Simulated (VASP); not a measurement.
Calculation: PBE GGA, VASP's PBE PAW potentials (set 64) (plane waves; VASP).

Input for VASP

### INCAR
```
SYSTEM=Sr(111) slab
PREC=Normal; ENCUT=400; LREAL=.FALSE.
LASPH=.TRUE.
EDIFF=1E-5; NELM=100; NELMIN=4
ALGO=Normal; LMAXMIX=4
ISMEAR=1; SIGMA=0.1
GGA=PE
IBRION=2; NSW=50; ISIF=2
EDIFFG=-0.03
LWAVE=.TRUE.; LCHARG=.FALSE.
DIPOL=0.5 0.5 0.5
LDIPOL=.TRUE.; IDIPOL=3
```

**POSCAR**
```
Sr(111) slab
1
    4.2563446135     0.0000000000     0.0000000000
   -2.1281728018     3.6861023544    -0.0000000000
   -0.0000000000    -0.0000000000    28.7516100471
Sr
4
Direct
  0.0000000000   0.0000000000   0.3186910000
  0.6666670000   0.3333330000   0.4395640000
  0.3333330000   0.6666670000   0.5604360000
  0.0000000000   0.0000000000   0.6813090000
```

**KPOINTS**
```
Automatic mesh
0
Gamma
8 8 1
0 0 0
```

POTCAR, in this order: Sr_sv (PBE.64 set). Program: vasp_std.

The resulting files:

### OSZICAR
```
       N       E                     dE             d eps       ncg     rms          rms(c)
DAV:   1     0.189409439223E+03    0.18941E+03   -0.17021E+04   680   0.104E+03
DAV:   2     0.162379304914E+02   -0.17317E+03   -0.17242E+03   592   0.250E+02
DAV:   3    -0.498161811846E+01   -0.21220E+02   -0.21184E+02   784   0.514E+01
DAV:   4    -0.640386332262E+01   -0.14222E+01   -0.14217E+01   736   0.161E+01
DAV:   5    -0.646711307460E+01   -0.63250E-01   -0.63227E-01   776   0.303E+00    0.238E+01
DAV:   6    -0.616113985500E+01    0.30597E+00   -0.94857E+00   664   0.693E+00    0.134E+01
DAV:   7    -0.624740094538E+01   -0.86261E-01   -0.11544E+01   640   0.523E+00    0.108E+01
DAV:   8    -0.587741421660E+01    0.36999E+00   -0.26726E+00   632   0.300E+00    0.214E+00
DAV:   9    -0.587774415127E+01   -0.32993E-03   -0.13291E-01   704   0.936E-01    0.108E+00
DAV:  10    -0.587702844684E+01    0.71570E-03   -0.18901E-02   640   0.406E-01    0.458E-01
DAV:  11    -0.587700507200E+01    0.23375E-04   -0.79479E-03   688   0.164E-01    0.210E-01
DAV:  12    -0.587734656364E+01   -0.34149E-03   -0.60102E-04   608   0.797E-02    0.926E-02
DAV:  13    -0.587762050607E+01   -0.27394E-03   -0.25189E-04   616   0.530E-02    0.389E-02
DAV:  14    -0.587772243836E+01   -0.10193E-03   -0.13716E-04   456   0.276E-02    0.312E-02
DAV:  15    -0.587779535709E+01   -0.72919E-04   -0.96205E-05   440   0.229E-02    0.142E-02
DAV:  16    -0.587783290929E+01   -0.37552E-04   -0.10250E-05   448   0.943E-03    0.674E-03
DAV:  17    -0.587787410937E+01   -0.41200E-04   -0.13004E-05   424   0.878E-03    0.248E-03
DAV:  18    -0.587788347764E+01   -0.93683E-05   -0.22571E-06   408   0.380E-03
   1 F= -.58778835E+01 E0= -.58773280E+01  d E =-.587788E+01
       N       E                     dE             d eps       ncg     rms          rms(c)
DAV:   1    -0.587861324992E+01   -0.73914E-03   -0.11665E-01   512   0.202E+00    0.893E-02
DAV:   2    -0.587877186144E+01   -0.15861E-03   -0.24123E-03   592   0.299E-01    0.389E-02
DAV:   3    -0.587878310436E+01   -0.11243E-04   -0.25690E-04   784   0.547E-02    0.216E-02
DAV:   4    -0.587878415841E+01   -0.10540E-05   -0.38269E-05   448   0.119E-02
   2 F= -.58787842E+01 E0= -.58781939E+01  d E =-.900681E-03
       N       E                     dE             d eps       ncg     rms          rms(c)
DAV:   1    -0.587930286493E+01   -0.51976E-03   -0.10481E+00   480   0.606E+00    0.264E-01
DAV:   2    -0.588073580170E+01   -0.14329E-02   -0.21788E-02   560   0.899E-01    0.122E-01
DAV:   3    -0.588081854931E+01   -0.82748E-04   -0.23450E-03   776   0.166E-01    0.653E-02
DAV:   4    -0.588082065033E+01   -0.21010E-05   -0.35823E-04   504   0.376E-02    0.468E-02
DAV:   5    -0.588081655408E+01    0.40962E-05   -0.74269E-05   464   0.173E-02
   3 F= -.58808166E+01 E0= -.58801420E+01  d E =-.293308E-02
       N       E                     dE             d eps       ncg     rms          rms(c)
DAV:   1    -0.587592310991E+01    0.48975E-02   -0.41895E+00   480   0.121E+01    0.534E-01
DAV:   2    -0.588165388899E+01   -0.57308E-02   -0.87034E-02   504   0.180E+00    0.238E-01
DAV:   3    -0.588202069878E+01   -0.36681E-03   -0.97363E-03   768   0.343E-01    0.125E-01
DAV:   4    -0.588203757850E+01   -0.16880E-04   -0.13148E-03   616   0.766E-02    0.901E-02
DAV:   5    -0.588201989099E+01    0.17688E-04   -0.27637E-04   456   0.336E-02    0.321E-02
DAV:   6    -0.588202854625E+01   -0.86553E-05   -0.28745E-05   480   0.239E-02
   4 F= -.58820285E+01 E0= -.58812279E+01  d E =-.414507E-02
```

File OUTCAR:
```
------------------------ aborting loop because EDIFF is reached ----------------------------------------
  FORCE on cell =-STRESS in cart. coord.  units (eV):
  Direction    XX          YY          ZZ          XY          YZ          ZX
  --------------------------------------------------------------------------------------
  Total        0.2358274      0.2358273     -0.2411178     -0.0000000      0.0000000     -0.0000000
  in kB        0.8376034      0.8376033     -0.8563939     -0.0000001      0.0000000     -0.0000000
  external PRESSURE =       0.2729376 kB  Pullay stress =       0.0000000 kB
  volume of cell :      451.09
      direct lattice vectors                 reciprocal lattice vectors
     4.256344613  0.000000000  0.000000000     0.234943382  0.135644664  0.000000000
    -2.128172802  3.686102354  0.000000000     0.000000000  0.271289265  0.000000000
     0.000000000  0.000000000 28.751610047     0.000000000  0.000000000  0.034780661
 POSITION                                       TOTAL-FORCE (eV/Angst)
 -----------------------------------------------------------------------------------
      4.25634      0.00000      9.19172        -0.000000      0.000000      0.011765
      2.12817      1.22870     12.60049        -0.000000      0.000000      0.022166
     -0.00000      2.45740     16.15112         0.000000      0.000000     -0.022166
      4.25634      0.00000     19.55989        -0.000000      0.000000     -0.011765
 -----------------------------------------------------------------------------------
    total drift:                               -0.000000      0.000000      0.000000
  FREE ENERGIE OF THE ION-ELECTRON SYSTEM (eV)
  ---------------------------------------------------
  free  energy   TOTEN  =        -5.8820285463 eV

  energy  without entropy=       -5.8796267036  energy(sigma->0) =       -5.88122793

 reached required accuracy - stopping structural energy minimisation
```
(Selected blocks of OUTCAR.)

CONTCAR:
```
Sr(111) slab
   1.00000000000000
     4.2563446134999996    0.0000000000000000    0.0000000000000000
    -2.1281728017999999    3.6861023544000000    0.0000000000000000
     0.0000000000000000    0.0000000000000000   28.7516100471000016
  Sr
     4
Direct
     1.0000000000000000    0.0000000000000000    0.3196940110709921
     0.6666669999999968    0.3333330000000032    0.4382533838287593
     0.3333330000000032    0.6666669999999968    0.5617466161712406
     1.0000000000000000    0.0000000000000000    0.6803059889290078
```

The cell is a thin slab with vacuum, built from Sr (fcc): (111) face.
